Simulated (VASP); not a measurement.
OSZICAR of a VASP run on Na:

### OSZICAR
```
       N       E                     dE             d eps       ncg     rms          rms(c)
DAV:   1    -0.111277175523E+02   -0.11128E+02   -0.29416E-05  1219   0.528E-02    0.376E-03
DAV:   2    -0.111277162850E+02    0.12673E-05   -0.69968E-06   859   0.232E-02    0.173E-03
DAV:   3    -0.111277159510E+02    0.33394E-06   -0.20574E-06   765   0.665E-03    0.998E-04
DAV:   4    -0.111277158306E+02    0.12042E-06   -0.45906E-07   643   0.583E-03
   1 F= -.11127716E+02 E0= -.11126991E+02  d E =-.217312E-02
```

Question: Which electronic solver shows in the log?

Answer: It is blocked Davidson (ALGO = Normal, or the opening steps of other solvers). The INCAR had ALGO = Normal.

Question: Can the final energy be trusted as converged?

Answer: The run converged. It stopped with EDIFF = 1E-6, NELM = 100 (PBE GGA, plane waves, VASP's PBE PAW potentials (set 64)).

The cell is a thin slab with vacuum, built from Na (bcc): (211) face.
